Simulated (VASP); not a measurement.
Method: G0W0 on PBE orbitals, VASP's PBE PAW potentials (set 64) (plane waves; VASP).

A VASP calculation is set up with these files.

**POSCAR**
```
GaN
10.380
  0.1536608863  -0.2661484586   0.0000000000
  0.1536608863   0.2661484586   0.0000000000
  0.0000000000   0.0000000000   0.5000000000
Ga N
2 2
Cartesian
  0.1536608863  -0.0887163303   0.2500000000
  0.1536608863   0.0887163303   0.0000000000
  0.1536608863  -0.0887163303   0.4385000000
  0.1536608863   0.0887163303   0.1885000000
```

KPOINTS:
```
Regular mesh
0
G
4 4 2
0 0 0
```

INCAR:
```
SYSTEM = GaN
PREC = Normal
ENCUT = 500
ALGO = EVGW0
LREAL = .FALSE.
LASPH = .TRUE.
ISMEAR = 0
SIGMA = 0.01
GGA = PE
LWAVE = .FALSE.
LCHARG = .FALSE.
NELMGW = 1
NBANDS = 320
NOMEGA = 64
ENCUTGW = 200
NBANDSGW = 26
LSPECTRALGW = .TRUE.
```

POTCAR, in this order: Ga_d_GW N_GW_new (PBE.64 set). Program: vasp_std. Read from the step before: WAVECAR, WAVEDER.

What will the output report for the number of irreducible k-points (NKPTS), largest plane-wave count, number of space-group operations, FFT grid (NGX, NGY, NGZ)?

```
Item                                          Result
--------------------------------------  ------------
number of irreducible k-points (NKPTS)             8
largest plane-wave count                        1182
number of space-group operations                  12
FFT grid (NGX, NGY, NGZ)                18 × 18 × 28
```

The compound is GaN in the wurtzite structure. The cell was not relaxed at this level. The k-mesh is coarse (spacing up to 0.61 per Å, 2π included), so quasiparticle energies from this run may not be converged in it. The counts above are fixed by the setup.
